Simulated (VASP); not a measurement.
These are RPBE GGA, VASP's PBE PAW potentials (set 64) (plane waves; VASP 6.6.1) values and carry that method's errors.

VASP input:

**POSCAR**
```
TiC
1
    0.0000000000     2.1805163563     2.1805163563
    2.1805163563     0.0000000000     2.1805163563
    2.1805163563     2.1805163563     0.0000000000
Ti C
1 1
Direct
  0.0000000000   0.0000000000   0.0000000000
  0.5000000000   0.5000000000   0.5000000000
```

**INCAR**
```
! general
SYSTEM   =  TiC
PREC     =  Accurate
ENCUT    =  520
LREAL    =  F   ! projection in real space or not
LASPH    =  T
ICHARG   =  11   ! fixed density

! electronic loop
EDIFF    =  1E-7
NELM     =  100
ALGO     =  Normal
LMAXMIX  =  4   ! l cut-off of mixed one-centre charges

! smearing
ISMEAR   =  0   ! Gaussian
SIGMA    =  0.05   ! width (eV)

! functional
GGA      =  RP   ! RPBE

! output
LWAVE    =  F
LCHARG   =  F
LORBIT   =  11
```

### KPOINTS
```
k-points along high-symmetry lines
15
Line-mode
Reciprocal
  0.000000   0.000000   0.000000 ! GAMMA
  0.500000   0.000000   0.500000 ! X

  0.500000   0.000000   0.500000 ! X
  0.625000   0.250000   0.625000 ! U

  0.375000   0.375000   0.750000 ! K
  0.000000   0.000000   0.000000 ! GAMMA

  0.000000   0.000000   0.000000 ! GAMMA
  0.500000   0.500000   0.500000 ! L

  0.500000   0.500000   0.500000 ! L
  0.500000   0.250000   0.750000 ! W

  0.500000   0.250000   0.750000 ! W
  0.500000   0.000000   0.500000 ! X
```

POTCAR, in this order: Ti_sv C (PBE.64 set). Program: vasp_std. Read from the step before: CHGCAR.

The resulting files:

**OSZICAR**
```
       N       E                     dE             d eps       ncg     rms          rms(c)
DAV:   1     0.117894064502E+03    0.11789E+03   -0.86877E+03  2160   0.161E+03
DAV:   2    -0.672719001391E+01   -0.12462E+03   -0.11969E+03  2312   0.376E+02
DAV:   3    -0.147837690188E+02   -0.80566E+01   -0.75489E+01  3132   0.897E+01
DAV:   4    -0.150038469443E+02   -0.22008E+00   -0.21800E+00  2672   0.138E+01
DAV:   5    -0.150122528749E+02   -0.84059E-02   -0.84015E-02  3096   0.227E+00
DAV:   6    -0.150123435422E+02   -0.90667E-04   -0.90665E-04  2652   0.215E-01
DAV:   7    -0.150123454233E+02   -0.18811E-05   -0.18816E-05  3128   0.242E-02
DAV:   8    -0.150123454418E+02   -0.18520E-07   -0.18730E-07  2132   0.232E-03
   1 F= -.15012345E+02 E0= -.15011812E+02  d E =-.106757E-02
```

File OUTCAR:
```
 val. band max:        9.6179897307   @ k =   0.5536   0.1071   0.5536

 cond. band min:       9.6429230375   @ k =   0.0714   0.0000   0.0714



 k-point     1 :       0.0000    0.0000    0.0000
  band No.  band energies     occupation
      1     -47.5015      2.00000
      2     -23.4659      2.00000
      3     -23.4659      2.00000
      4     -23.4659      2.00000
      5      -3.0754      2.00000
      6       9.9954      0.00000
      7       9.9954      0.00000
      8       9.9954      0.00000
      9      10.9436      0.00000
     10      10.9436      0.00000
     11      10.9525      0.00000
     12      10.9542      0.00000

 k-point     2 :       0.0357    0.0000    0.0357
  band No.  band energies     occupation
      1     -47.5004      2.00000
      2     -23.4714      2.00000
      3     -23.4679      2.00000
      4     -23.4679      2.00000
      5      -3.0379      2.00000
      6       9.8769      0.00000
      7       9.8769      0.00000
      8       9.9596      0.00000
      9      10.0819      0.00000
     10      10.9653      0.00000
     11      11.0934      0.00000
     12      11.0934      0.00000

 k-point     3 :       0.0714    0.0000    0.0714
  band No.  band energies     occupation
      1     -47.4972      2.00000
      2     -23.4876      2.00000
      3     -23.4736      2.00000
      4     -23.4736      2.00000
      5      -2.9274      2.00000
      6       9.2227      2.00000
      7       9.6429      0.49142
      8       9.6429      0.49137
      9       9.8554      0.00000
     10      10.9983      0.00000
     11      11.4178      0.00000
     12      11.4178      0.00000

 k-point     4 :       0.1071    0.0000    0.1071
  band No.  band energies     occupation
      1     -47.4920      2.00000
      2     -23.5134      2.00000
      3     -23.4828      2.00000
      4     -23.4828      2.00000
      5      -2.7496      2.00000
      6       8.3983      2.00000
      7       9.4068      2.00000
...
```

The density is held fixed in this step, so its total energy and stress have no physical meaning.

The compound is TiC in the rock salt structure. It was relaxed first. It is a metal at this level: bands cross the Fermi level, so the "val. band max" and "cond. band min" lines don't mark a gap. The occupations come from the k-points on the path alone, not from a uniform mesh.
